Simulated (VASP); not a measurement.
Crystal: BeCdO2.

```xyz
12
Lattice="5.1500 0.0000 0.0000 -2.5750 4.4600 0.0000 0.0000 0.0000 6.1600" Properties=species:S:1:pos:R:3 pbc="T T T"
Be    2.4205    0.0000    2.0533
Be    1.3648    2.3638    0.0000
Be   -1.2103    2.0962    4.1067
Cd    1.5965    2.7652    3.0800
Cd    1.9570    0.0000    5.1333
Cd   -0.9785    1.6948    1.0267
O     1.4423    1.1904    1.3195
O    -1.1327    3.2696    2.7872
O     2.8848    2.6158    5.4261
O     0.8230    3.8062    0.7339
O     0.3098    1.8442    4.8405
O     3.3980    0.6538    3.3728
```

The cell was built by a generator and needn't be a form met in nature.

| Item | Value |
| --- | --- |
| Program | VASP 6.6.1 |
| Task | relaxation of cell and atoms |
| Functional | PBE |
| Potentials or basis | VASP PAW PBE potentials, release 64 (Be, Cd, O) |
| Cutoff | 520 eV |
| k mesh | 3 × 3 × 3 |
| Occupations | gaussian, width 0.15 eV |
| Spin | no spin polarisation |

At the start: pressure -11.5 GPa; volume 11.79 Å³/atom.

How do energy, volume and symmetry change on relaxing?

Over 12 steps the energy falls by 113.0 meV/atom and the volume is 10.67 Å³/atom (-9.5 %); space group P3_121 (No. 152, to 0.05 Å).

Step by step:
| step | energy change (eV) | largest force (eV/Å) | pressure (GPa) | volume (Å³) |
| --- | --- | --- | --- | --- |
| 1 | 0.0000 | 1.1313 | -11.48 | 141.49 |
| 2 | -0.8359 | 0.8284 | 5.03 | 124.86 |
| 3 | -0.8505 | 0.8486 | 2.86 | 126.51 |
| 4 | -1.0734 | 0.6076 | 1.46 | 127.46 |
| 5 | -1.1822 | 0.4728 | -0.08 | 128.60 |
| 6 | -1.2614 | 0.3413 | -0.52 | 128.72 |
| 7 | -1.3073 | 0.2223 | -0.98 | 128.86 |
| 8 | -1.3098 | 0.2476 | -1.06 | 128.90 |
| 9 | -1.3440 | 0.1006 | 1.41 | 126.89 |
| 10 | -1.3439 | 0.1017 | 1.24 | 126.93 |
| 11 | -1.3548 | 0.0848 | -0.73 | 128.51 |
| 12 | -1.3563 | 0.0670 | -0.28 | 128.09 |

Final structure:
```yaml
crystal:
  lattice:
    - [5.07501, 0.00000, 0.00000]
    - [-2.53751, 4.39509, 0.00000]
    - [0.00000, 0.00000, 5.74255]
  atoms:
    - { symbol: Be, position: [0.43369, 0.00000, 0.33333] }
    - { symbol: Be, position: [0.56631, 0.56631, 0.00000] }
    - { symbol: Be, position: [0.00000, 0.43369, 0.66667] }
    - { symbol: Cd, position: [0.66378, 0.66378, 0.50000] }
    - { symbol: Cd, position: [0.33622, 0.00000, 0.83333] }
    - { symbol: Cd, position: [0.00000, 0.33622, 0.16667] }
    - { symbol: O, position: [0.42011, 0.29067, 0.21543] }
    - { symbol: O, position: [0.12944, 0.70933, 0.45124] }
    - { symbol: O, position: [0.87056, 0.57989, 0.88210] }
    - { symbol: O, position: [0.57989, 0.87056, 0.11790] }
    - { symbol: O, position: [0.29067, 0.42011, 0.78457] }
    - { symbol: O, position: [0.70933, 0.12944, 0.54876] }
```

Caveat: the k mesh is coarse (spacing up to 0.47 Å⁻¹), so the values aren't converged; the relaxation stopped at a loose force limit of 0.08 eV/Å, so its end isn't a converged minimum.

Timing: the PBE cell relaxation behind this (12 atoms in its input) needed 74 s (wall time) on 4 MPI ranks of Intel Xeon Platinum 8488C (Sapphire Rapids). Command: `mpirun -np 4 vasp_std > vasp.out`. The host was shared with other jobs, which can slow a run.
